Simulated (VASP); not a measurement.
Output of a VASP run:

OSZICAR:
```
...
       N       E                     dE             d eps       ncg     rms          rms(c)
DAV:   1    -0.414677197488E+02    0.19573E-02   -0.37119E+00  1636   0.683E+00    0.202E-01
DAV:   2    -0.414760010905E+02   -0.82813E-02   -0.88508E-02  2411   0.288E+00    0.249E-01
DAV:   3    -0.414753876944E+02    0.61340E-03   -0.62326E-03  1838   0.188E+00    0.124E-01
DAV:   4    -0.414753691970E+02    0.18497E-04   -0.19327E-03  2168   0.108E+00    0.987E-02
DAV:   5    -0.414753763816E+02   -0.71847E-05   -0.27937E-03  2677   0.118E+00    0.857E-02
DAV:   6    -0.414753045954E+02    0.71786E-04   -0.33400E-03  2639   0.120E+00    0.593E-02
DAV:   7    -0.414751820999E+02    0.12250E-03   -0.11959E-03  2826   0.589E-01    0.186E-02
DAV:   8    -0.414751924459E+02   -0.10346E-04   -0.16915E-04  2110   0.199E-01    0.137E-02
DAV:   9    -0.414751930878E+02   -0.64184E-06   -0.35340E-05  1351   0.888E-02
   4 F= -.41475193E+02 E0= -.41476203E+02  d E =-.551707E-02
       N       E                     dE             d eps       ncg     rms          rms(c)
DAV:   1    -0.414673489450E+02    0.78435E-02   -0.48471E+00  1636   0.781E+00    0.232E-01
DAV:   2    -0.414784139344E+02   -0.11065E-01   -0.11799E-01  2411   0.335E+00    0.286E-01
DAV:   3    -0.414776042609E+02    0.80967E-03   -0.83792E-03  1859   0.221E+00    0.143E-01
DAV:   4    -0.414776243457E+02   -0.20085E-04   -0.33611E-03  2173   0.142E+00    0.119E-01
DAV:   5    -0.414775272418E+02    0.97104E-04   -0.35406E-03  2701   0.130E+00    0.959E-02
DAV:   6    -0.414774693138E+02    0.57928E-04   -0.31722E-03  2849   0.113E+00    0.666E-02
DAV:   7    -0.414773269501E+02    0.14236E-03   -0.14044E-03  2898   0.626E-01    0.193E-02
DAV:   8    -0.414773394831E+02   -0.12533E-04   -0.19955E-04  1994   0.214E-01    0.151E-02
DAV:   9    -0.414773402592E+02   -0.77614E-06   -0.45108E-05  1417   0.110E-01
   5 F= -.41477340E+02 E0= -.41478384E+02  d E =-.766424E-02
       N       E                     dE             d eps       ncg     rms          rms(c)
DAV:   1    -0.414764481217E+02    0.89136E-03   -0.69788E-01  1622   0.284E+00    0.861E-02
DAV:   2    -0.414784162817E+02   -0.19682E-02   -0.20090E-02  2355   0.117E+00    0.816E-02
DAV:   3    -0.414783861150E+02    0.30167E-04   -0.10155E-03  1850   0.819E-01    0.508E-02
DAV:   4    -0.414784006997E+02   -0.14585E-04   -0.91375E-04  2246   0.700E-01    0.479E-02
DAV:   5    -0.414783623343E+02    0.38365E-04   -0.76871E-04  1591   0.611E-01    0.349E-02
DAV:   6    -0.414783463444E+02    0.15990E-04   -0.19480E-04  2392   0.266E-01    0.157E-02
DAV:   7    -0.414783423917E+02    0.39526E-05   -0.56692E-05  1353   0.168E-01
   6 F= -.41478342E+02 E0= -.41479364E+02  d E =-.100213E-02
       N       E                     dE             d eps       ncg     rms          rms(c)
DAV:   1    -0.414776137479E+02    0.73260E-03   -0.34279E-01  1622   0.199E+00    0.585E-02
DAV:   2    -0.414785867234E+02   -0.97298E-03   -0.98602E-03  2355   0.730E-01    0.478E-02
DAV:   3    -0.414785936115E+02   -0.68881E-05   -0.53963E-04  1873   0.552E-01    0.404E-02
DAV:   4    -0.414785870742E+02    0.65374E-05   -0.52953E-04  1714   0.546E-01    0.312E-02
DAV:   5    -0.414785737325E+02    0.13342E-04   -0.33953E-04  1075   0.424E-01    0.249E-02
DAV:   6    -0.414785630389E+02    0.10694E-04   -0.17684E-04  1396   0.256E-01    0.829E-03
DAV:   7    -0.414785620011E+02    0.10378E-05   -0.39083E-05  1193   0.109E-01
   7 F= -.41478562E+02 E0= -.41479565E+02  d E =-.122174E-02
```

OUTCAR:
```
------------------------ aborting loop because EDIFF is reached ----------------------------------------
  FORCE on cell =-STRESS in cart. coord.  units (eV):
  Direction    XX          YY          ZZ          XY          YZ          ZX
  --------------------------------------------------------------------------------------
  Total       -3.4500379     -3.4500379     -0.9807529      0.0000000      0.0000000     -0.0000000
  in kB      -14.6187148    -14.6187148     -4.1557072      0.0000000      0.0000000     -0.0000000
  external PRESSURE =     -11.1310456 kB  Pullay stress =       0.0000000 kB
  volume of cell :      378.12
      direct lattice vectors                 reciprocal lattice vectors
     3.780150326  0.000000000  0.000000000     0.264539744  0.000000000  0.000000000
     0.000000000  3.780150326  0.000000000     0.000000000  0.264539744  0.000000000
     0.000000000  0.000000000 26.461052281     0.000000000  0.000000000  0.037791392
 POSITION                                       TOTAL-FORCE (eV/Angst)
 -----------------------------------------------------------------------------------
      1.89008      1.89008      8.59143         0.000000      0.000000      0.018732
      0.00000      1.89008     10.37240        -0.000000     -0.000000      0.012165
      1.89008      0.00000     10.37240         0.000000      0.000000      0.012165
      1.89008      1.89008     12.26868         0.000000      0.000000     -0.011791
      0.00000      1.89008     14.18513         0.000000     -0.000000     -0.024716
      1.89008      0.00000     14.18513         0.000000      0.000000     -0.024716
      1.89008      1.89008     16.09579         0.000000      0.000000      0.004525
      0.00000      1.89008     17.92451         0.000000     -0.000000     -0.016286
      1.89008      0.00000     17.92451         0.000000      0.000000     -0.016286
      0.00000      3.78015      8.47118         0.000000      0.000000      0.028418
      0.00000      0.00000     12.29379         0.000000      0.000000     -0.010142
      0.00000      0.00000     16.08137         0.000000      0.000000      0.027933
 -----------------------------------------------------------------------------------
    total drift:                                0.000000      0.000000      0.013869
  FREE ENERGIE OF THE ION-ELECTRON SYSTEM (eV)
  ---------------------------------------------------
  free  energy   TOTEN  =       -41.4785620011 eV

  energy  without entropy=      -41.4815714254  energy(sigma->0) =      -41.47956514

 reached required accuracy - stopping structural energy minimisation
```
(Selected blocks of OUTCAR.)

File POSCAR:
```
Cu3Au(100) slab
1
    3.7801503259     0.0000000000     0.0000000000
    0.0000000000     3.7801503259     0.0000000000
    0.0000000000     0.0000000000    26.4610522814
Cu Au
9 3
Direct
  0.5000000000   0.5000000000   0.3214290000
  0.0000000000   0.5000000000   0.3928570000
  0.5000000000   0.0000000000   0.3928570000
  0.5000000000   0.5000000000   0.4642860000
  0.0000000000   0.5000000000   0.5357140000
  0.5000000000   0.0000000000   0.5357140000
  0.5000000000   0.5000000000   0.6071430000
  0.0000000000   0.5000000000   0.6785710000
  0.5000000000   0.0000000000   0.6785710000
  0.0000000000   0.0000000000   0.3214290000
  0.0000000000   0.0000000000   0.4642860000
  0.0000000000   0.0000000000   0.6071430000
```

Question: Write an INCAR and KPOINTS that could have produced this output.

Answer: One answer among several that fit: the input of the run itself, PBE GGA, plane waves, VASP's PBE PAW potentials (set 64).

**INCAR**
```
EDIFFG = -0.03   ! ionic stop
LASPH = .TRUE.   ! aspherical one-centre terms
NELMIN = 4
LREAL = .FALSE.   ! projection in real space or not
LWAVE = .TRUE.
ISMEAR = 1
IBRION = 2
IDIPOL = 3
ENCUT = 400   ! plane-wave cut-off (eV)
LDIPOL = .TRUE.
DIPOL = 0.5 0.5 0.5
SIGMA = 0.1   ! width (eV)
NSW = 50
NELM = 100   ! most electronic steps
PREC = Normal
LMAXMIX = 6   ! l cut-off of mixed one-centre charges
ISIF = 2   ! forces and stress, cell fixed
SYSTEM = Cu3Au(100) slab
LCHARG = .FALSE.
ALGO = Normal   ! blocked Davidson
EDIFF = 1E-5   ! SCF stop (eV)
GGA = PE   ! PBE
```

KPOINTS:
```
Automatic mesh
0
Gamma
7 7 1
0 0 0
```

POTCAR, in this order: Cu Au (PBE.64 set). Program: vasp_std.

The cell is a thin slab with vacuum, built from Cu3Au (L1_2): (100) face.
